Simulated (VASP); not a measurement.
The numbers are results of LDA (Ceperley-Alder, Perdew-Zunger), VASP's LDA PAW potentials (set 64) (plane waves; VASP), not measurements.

Input for VASP

### INCAR
```
! general
SYSTEM   =  ZrSe2
PREC     =  Accurate
ENCUT    =  520   ! plane-wave cut-off (eV)
LREAL    =  .FALSE.
LASPH    =  .TRUE.   ! aspherical one-centre terms

! electronic loop
EDIFF    =  1E-6   ! SCF stop (eV)
NELM     =  100   ! most electronic steps
ALGO     =  Normal
LMAXMIX  =  4

! smearing
ISMEAR   =  0
SIGMA    =  0.05   ! width (eV)

! ions
IBRION   =  2   ! conjugate gradients
NSW      =  60   ! most ionic steps
ISIF     =  3
EDIFFG   =  -0.01

! output
LWAVE    =  .FALSE.
LCHARG   =  .FALSE.
```

POSCAR:
```
ZrSe2
1
    1.8850000000    -3.2649160000     0.0000000000
    1.8850000000     3.2649160000     0.0000000000
    0.0000000000     0.0000000000     6.1400000000
Zr Se
1 2
Direct
  0.0000000000   0.0000000000   0.0000000000
  0.3333330000   0.6666670000   0.2550000000
  0.6666670000   0.3333330000   0.7450000000
```

**KPOINTS**
```
Automatic mesh
0
Gamma
7 7 4
0 0 0
```

POTCAR, in this order: Zr_sv Se (LDA.64 set). Program: vasp_std.

What VASP printed:

OSZICAR:
```
...
DAV:   6    -0.217086279719E+02    0.15452E+01   -0.75111E+00  1080   0.143E+01    0.580E+00
DAV:   7    -0.216251111501E+02    0.83517E-01   -0.48544E-01  1120   0.420E+00    0.265E+00
DAV:   8    -0.216127841546E+02    0.12327E-01   -0.89864E-02  1296   0.177E+00    0.488E-01
DAV:   9    -0.216122354123E+02    0.54874E-03   -0.85103E-03  1160   0.731E-01    0.206E-01
DAV:  10    -0.216122577415E+02   -0.22329E-04   -0.78903E-04  1416   0.223E-01    0.762E-02
DAV:  11    -0.216122390016E+02    0.18740E-04   -0.40744E-05  1024   0.490E-02    0.227E-02
DAV:  12    -0.216122393203E+02   -0.31874E-06   -0.14409E-05  1216   0.248E-02    0.511E-03
DAV:  13    -0.216122392830E+02    0.37353E-07   -0.46584E-07   728   0.425E-03
   1 F= -.21612239E+02 E0= -.21612237E+02  d E =-.216122E+02
       N       E                     dE             d eps       ncg     rms          rms(c)
DAV:   1    -0.220705588421E+02   -0.45832E+00   -0.14671E+01   952   0.350E+01    0.701E+00
DAV:   2    -0.216848319052E+02    0.38573E+00   -0.95399E-01   976   0.962E+00    0.215E+00
DAV:   3    -0.215987067532E+02    0.86125E-01   -0.44230E-01  1304   0.455E+00    0.914E-01
DAV:   4    -0.216054289924E+02   -0.67222E-02   -0.22903E-02  1144   0.968E-01    0.474E-01
DAV:   5    -0.216091873913E+02   -0.37584E-02   -0.14124E-02  1504   0.622E-01    0.228E-01
DAV:   6    -0.216100242045E+02   -0.83681E-03   -0.18198E-03  1608   0.254E-01    0.631E-02
DAV:   7    -0.216100036720E+02    0.20532E-04   -0.51819E-05   976   0.627E-02    0.309E-02
DAV:   8    -0.216099976434E+02    0.60286E-05   -0.21974E-05  1400   0.346E-02    0.506E-03
DAV:   9    -0.216099975146E+02    0.12873E-06   -0.85777E-07   552   0.662E-03
   2 F= -.21609998E+02 E0= -.21609938E+02  d E =0.224177E-02
       N       E                     dE             d eps       ncg     rms          rms(c)
DAV:   1    -0.217430768750E+02   -0.13308E+00   -0.37241E+00   960   0.179E+01    0.339E+00
DAV:   2    -0.216527988072E+02    0.90278E-01   -0.29809E-01   968   0.530E+00    0.110E+00
DAV:   3    -0.216279378187E+02    0.24861E-01   -0.89492E-02  1320   0.214E+00    0.363E-01
DAV:   4    -0.216292683340E+02   -0.13305E-02   -0.58380E-03  1432   0.447E-01    0.232E-01
DAV:   5    -0.216303627829E+02   -0.10944E-02   -0.29345E-03  1528   0.272E-01    0.529E-02
DAV:   6    -0.216304419424E+02   -0.79160E-04   -0.26636E-04  1672   0.106E-01    0.254E-02
DAV:   7    -0.216304411309E+02    0.81154E-06   -0.98188E-06  1072   0.280E-02
   3 F= -.21630441E+02 E0= -.21630434E+02  d E =-.182018E-01
       N       E                     dE             d eps       ncg     rms          rms(c)
DAV:   1    -0.216379968751E+02   -0.75549E-02   -0.28333E-01   904   0.430E+00    0.433E-01
DAV:   2    -0.216354659002E+02    0.25310E-02   -0.14844E-02  1072   0.963E-01    0.183E-01
DAV:   3    -0.216345579101E+02    0.90799E-03   -0.26304E-03  1192   0.417E-01    0.114E-01
DAV:   4    -0.216345346146E+02    0.23295E-04   -0.38379E-04  1320   0.115E-01    0.718E-02
DAV:   5    -0.216345451813E+02   -0.10567E-04   -0.55543E-05  1600   0.421E-02    0.313E-02
DAV:   6    -0.216345499270E+02   -0.47457E-05   -0.26073E-05  1456   0.316E-02    0.464E-03
DAV:   7    -0.216345500885E+02   -0.16158E-06   -0.91849E-07   624   0.765E-03
   4 F= -.21634550E+02 E0= -.21634508E+02  d E =-.410896E-02
       N       E                     dE             d eps       ncg     rms          rms(c)
DAV:   1    -0.216478250649E+02   -0.13275E-01   -0.86042E-01   904   0.750E+00    0.760E-01
DAV:   2    -0.216401385382E+02    0.76865E-02   -0.45911E-02  1072   0.167E+00    0.320E-01
DAV:   3    -0.216374072226E+02    0.27313E-02   -0.82292E-03  1208   0.732E-01    0.198E-01
DAV:   4    -0.216372932113E+02    0.11401E-03   -0.12744E-03  1272   0.207E-01    0.128E-01
DAV:   5    -0.216373248435E+02   -0.31632E-04   -0.18489E-04  1560   0.752E-02    0.577E-02
DAV:   6    -0.216373406326E+02   -0.15789E-04   -0.82857E-05  1504   0.558E-02    0.862E-03
DAV:   7    -0.216373412301E+02   -0.59751E-06   -0.31802E-06   968   0.135E-02
   5 F= -.21637341E+02 E0= -.21637015E+02  d E =-.690010E-02
       N       E                     dE             d eps       ncg     rms          rms(c)
DAV:   1    -0.216492070708E+02   -0.11866E-01   -0.51928E-01   896   0.567E+00    0.662E-01
DAV:   2    -0.216415982972E+02    0.76088E-02   -0.44174E-02   960   0.167E+00    0.281E-01
DAV:   3    -0.216399739105E+02    0.16244E-02   -0.40460E-03  1368   0.405E-01    0.114E-01
DAV:   4    -0.216398012434E+02    0.17267E-03   -0.10360E-03  1424   0.210E-01    0.882E-02
DAV:   5    -0.216398547880E+02   -0.53545E-04   -0.10830E-04  1488   0.663E-02    0.204E-02
DAV:   6    -0.216398592806E+02   -0.44926E-05   -0.48221E-05  1432   0.400E-02    0.533E-03
DAV:   7    -0.216398592555E+02    0.25072E-07   -0.15273E-06   928   0.888E-03
   6 F= -.21639859E+02 E0= -.21639490E+02  d E =-.251803E-02
       N       E                     dE             d eps       ncg     rms          rms(c)
DAV:   1    -0.217288406924E+02   -0.88981E-01   -0.47507E+00   896   0.172E+01    0.201E+00
DAV:   2    -0.216593046695E+02    0.69536E-01   -0.38822E-01   960   0.498E+00    0.843E-01
DAV:   3    -0.216446481185E+02    0.14657E-01   -0.39599E-02  1368   0.127E+00    0.335E-01
DAV:   4    -0.216434314120E+02    0.12167E-02   -0.74223E-03  1384   0.569E-01    0.264E-01
DAV:   5    -0.216439328808E+02   -0.50147E-03   -0.13061E-03  1552   0.214E-01    0.441E-02
DAV:   6    -0.216439591324E+02   -0.26252E-04   -0.21900E-04  1400   0.881E-02    0.150E-02
DAV:   7    -0.216439584085E+02    0.72386E-06   -0.88745E-06  1136   0.213E-02
   7 F= -.21643958E+02 E0= -.21643508E+02  d E =-.661718E-02
       N       E                     dE             d eps       ncg     rms          rms(c)
DAV:   1    -0.216460201090E+02   -0.20610E-02   -0.12648E-01   896   0.242E+00    0.244E-01
DAV:   2    -0.216454065289E+02    0.61358E-03   -0.70009E-03  1056   0.507E-01    0.112E-01
DAV:   3    -0.216452691961E+02    0.13733E-03   -0.31785E-04  1160   0.127E-01    0.502E-02
DAV:   4    -0.216452343330E+02    0.34863E-04   -0.10795E-04  1168   0.722E-02    0.122E-02
DAV:   5    -0.216452337643E+02    0.56871E-06   -0.82810E-06  1024   0.196E-02
   8 F= -.21645234E+02 E0= -.21644811E+02  d E =-.127536E-02
       N       E                     dE             d eps       ncg     rms          rms(c)
DAV:   1    -0.216473351325E+02   -0.21008E-02   -0.24216E-01   896   0.335E+00    0.337E-01
DAV:   2    -0.216461742063E+02    0.11609E-02   -0.13354E-02  1056   0.703E-01    0.155E-01
DAV:   3    -0.216459141229E+02    0.26008E-03   -0.59564E-04  1160   0.174E-01    0.695E-02
DAV:   4    -0.216458488613E+02    0.65262E-04   -0.20189E-04  1152   0.991E-02    0.165E-02
DAV:   5    -0.216458477852E+02    0.10761E-05   -0.16165E-05  1040   0.273E-02    0.691E-03
DAV:   6    -0.216458477084E+02    0.76752E-07   -0.89156E-07   608   0.666E-03
   9 F= -.21645848E+02 E0= -.21645453E+02  d E =-.188930E-02
       N       E                     dE             d eps       ncg     rms          rms(c)
DAV:   1    -0.216458522243E+02   -0.44391E-05   -0.51047E-04   912   0.154E-01    0.153E-02
DAV:   2    -0.216458496709E+02    0.25533E-05   -0.28004E-05  1056   0.321E-02    0.712E-03
DAV:   3    -0.216458490875E+02    0.58347E-06   -0.11358E-06   584   0.804E-03
  10 F= -.21645849E+02 E0= -.21645454E+02  d E =-.189068E-02
       N       E                     dE             d eps       ncg     rms          rms(c)
DAV:   1    -0.216458503673E+02   -0.69640E-06   -0.44612E-04   896   0.144E-01    0.146E-02
DAV:   2    -0.216458481021E+02    0.22652E-05   -0.25198E-05  1088   0.302E-02    0.690E-03
DAV:   3    -0.216458475959E+02    0.50623E-06   -0.10203E-06   592   0.762E-03
  11 F= -.21645848E+02 E0= -.21645451E+02  d E =-.188919E-02
```

File OUTCAR:
```
------------------------ aborting loop because EDIFF is reached ----------------------------------------
  FORCE on cell =-STRESS in cart. coord.  units (eV):
  Direction    XX          YY          ZZ          XY          YZ          ZX
  --------------------------------------------------------------------------------------
  Total       -0.0059627     -0.0059627     -0.0250005      0.0000000      0.0000000      0.0000000
  in kB       -0.1353612     -0.1353612     -0.5675437      0.0000000      0.0000000      0.0000000
  external PRESSURE =      -0.2794220 kB  Pullay stress =       0.0000000 kB
  volume of cell :       70.58
      direct lattice vectors                 reciprocal lattice vectors
     1.851017198 -3.206056048 -0.000000000     0.270121747 -0.155954853  0.000000000
     1.851017198  3.206056048  0.000000000     0.270121747  0.155954853 -0.000000000
     0.000000000  0.000000000  5.946317820     0.000000000 -0.000000000  0.168171300
  FREE ENERGIE OF THE ION-ELECTRON SYSTEM (eV)
  ---------------------------------------------------
  free  energy   TOTEN  =       -21.6458475959 eV

  energy  without entropy=      -21.6450547778  energy(sigma->0) =      -21.64545119

 reached required accuracy - stopping structural energy minimisation
```
(Selected blocks of OUTCAR.)

CONTCAR:
```
ZrSe2
   1.00000000000000
     1.8510171982708983   -3.2060560484605491   -0.0000000000000000
     1.8510171982708983    3.2060560484605491    0.0000000000000000
     0.0000000000000000    0.0000000000000000    5.9463178201832845
  Zr              Se
     1     2
Direct
     0.0000000000000000    0.0000000000000000    0.0000000000000000
     0.3333330000000032    0.6666669999999968    0.2661656486675525
     0.6666669999999968    0.3333330000000032    0.7338343513324477
```

Energy and stress use the plane-wave basis of the starting cell.

The compound is ZrSe2 in the 1T layered structure. This run relaxes it. Symmetry was kept, so distortions that lower it aren't found.
